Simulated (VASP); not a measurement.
Computed with vdW-DF-cx, VASP's PBE PAW potentials (set 64) (plane waves; VASP).

VASP ran on this input.

**INCAR**
```
AGGAC  =  0.0
ALGO  =  Normal
EDIFF  =  1E-7
ENCUT  =  520
GGA  =  CX
ISIF  =  2
ISMEAR  =  0
LASPH  =  .TRUE.
LCHARG  =  .FALSE.
LMAXMIX  =  6
LREAL  =  .FALSE.
LUSE_VDW  =  .TRUE.
LWAVE  =  .FALSE.
NELM  =  100
PREC  =  Accurate
SIGMA  =  0.05
SYSTEM  =  Yb
```

POSCAR:
```
Yb
1
    0.0000000000     2.6948192071     2.6948192071
    2.6948192071     0.0000000000     2.6948192071
    2.6948192071     2.6948192071     0.0000000000
Yb
1
Direct
  0.0000000000   0.0000000000   0.0000000000
```

### KPOINTS
```
Automatic mesh
0
Gamma
9 9 9
0 0 0
```

POTCAR, in this order: Yb_2 (PBE.64 set). Program: vasp_std.

The run wrote:

**OSZICAR**
```
       N       E                     dE             d eps       ncg     rms          rms(c)
DAV:   1     0.480820529234E+01    0.48082E+01   -0.43688E+03   576   0.870E+02
DAV:   2     0.898183603349E+00   -0.39100E+01   -0.38855E+01   712   0.483E+01
DAV:   3     0.875549612700E+00   -0.22634E-01   -0.22634E-01   832   0.416E+00
DAV:   4     0.875532180355E+00   -0.17432E-04   -0.17432E-04   768   0.113E-01
DAV:   5     0.875532162703E+00   -0.17652E-07   -0.17471E-07   736   0.314E-03    0.781E+00
DAV:   6     0.865017844558E+00   -0.10514E-01   -0.12457E-03   656   0.311E-01    0.470E+00
DAV:   7     0.858591181525E+00   -0.64267E-02   -0.31862E-03   656   0.517E-01    0.501E-02
DAV:   8     0.858531915631E+00   -0.59266E-04   -0.73228E-05   648   0.787E-02    0.134E-02
DAV:   9     0.858523643124E+00   -0.82725E-05   -0.10563E-05   656   0.282E-02    0.312E-03
DAV:  10     0.858524156686E+00    0.51356E-06   -0.18642E-06   608   0.110E-02    0.317E-03
DAV:  11     0.858524129280E+00   -0.27406E-07   -0.53496E-08   544   0.216E-03
   1 F= 0.85852413E+00 E0= 0.85853582E+00  d E =-.233738E-04
```

### OUTCAR
```
------------------------ aborting loop because EDIFF is reached ----------------------------------------
  FORCE on cell =-STRESS in cart. coord.  units (eV):
  Direction    XX          YY          ZZ          XY          YZ          ZX
  --------------------------------------------------------------------------------------
  Total       -0.1917173     -0.1917173     -0.1917173      0.0000000     -0.0000000     -0.0000000
  in kB       -7.8478898     -7.8478898     -7.8478898      0.0000000     -0.0000000     -0.0000000
  external PRESSURE =      -7.8478898 kB  Pullay stress =       0.0000000 kB
  volume of cell :       39.14
      direct lattice vectors                 reciprocal lattice vectors
     0.000000000  2.694819207  2.694819207    -0.185541204  0.185541204  0.185541204
     2.694819207  0.000000000  2.694819207     0.185541204 -0.185541204  0.185541204
     2.694819207  2.694819207  0.000000000     0.185541204  0.185541204 -0.185541204
 POSITION                                       TOTAL-FORCE (eV/Angst)
 -----------------------------------------------------------------------------------
      0.00000      0.00000      0.00000         0.000000      0.000000      0.000000
 -----------------------------------------------------------------------------------
    total drift:                               -0.000000      0.000000     -0.000000
  FREE ENERGIE OF THE ION-ELECTRON SYSTEM (eV)
  ---------------------------------------------------
  free  energy   TOTEN  =         0.8585241293 eV

  energy  without entropy=        0.8585475030  energy(sigma->0) =        0.85853582
```
(Selected blocks of OUTCAR.)

File OUTCAR:
```
 val. band max:        1.2877327185   @ k =  -0.3333   0.4444   0.2222

 cond. band min:       1.4978505947   @ k =  -0.4444   0.2222   0.0000


 Fermi energy:         1.3924804328

 k-point     1 :       0.0000    0.0000    0.0000
  band No.  band energies     occupation
      1     -21.6396      2.00000
      2     -21.6396      2.00000
      3     -21.6396      2.00000
      4      -3.5489      2.00000
      5       4.4804      0.00000
      6       4.4804      0.00000
      7       4.4804      0.00000
      8       6.5225      0.00000

 k-point     2 :       0.1111    0.0000    0.0000
  band No.  band energies     occupation
      1     -21.6737      2.00000
      2     -21.6441      2.00000
      3     -21.6441      2.00000
      4      -3.2826      2.00000
      5       4.0738      0.00000
      6       4.5999      0.00000
      7       4.5999      0.00000
      8       6.3511      0.00000

 k-point     3 :       0.2222    0.0000    0.0000
  band No.  band energies     occupation
      1     -21.7588      2.00000
      2     -21.6556      2.00000
      3     -21.6556      2.00000
      4      -2.5332      2.00000
      5       3.2519      0.00000
      6       4.7085      0.00000
      7       4.7085      0.00000
      8       6.3186      0.00000

 k-point     4 :       0.3333    0.0000    0.0000
  band No.  band energies     occupation
      1     -21.8533      2.00000
      2     -21.6686      2.00000
      3     -21.6686      2.00000
      4      -1.4644      2.00000
      5       2.4286      0.00000
      6       4.4890      0.00000
      7       4.4890      0.00000
      8       6.9920      0.00000

 k-point     5 :       0.4444    0.0000    0.0000
  band No.  band energies     occupation
      1     -21.9137      2.00000
      2     -21.6771      2.00000
      3     -21.6771      2.00000
      4      -0.4618      2.00000
      5       1.7563      0.00000
      6       4.2763      0.00000
      7       4.2763      0.00000
...
```

The 4f electrons are frozen in the core of the potential, so the 4f levels are missing from the bands. In divalent Yb this shell is full and carries no moment. Real fcc Yb is a metal: the band edges printed above are read only at the points of the 9×9×9 mesh, without spin–orbit coupling, and the space between them is no proof of a gap.

The crystal is elemental Yb in the fcc structure. This cell is one point of a volume scan, at 1.06 of the reference volume.
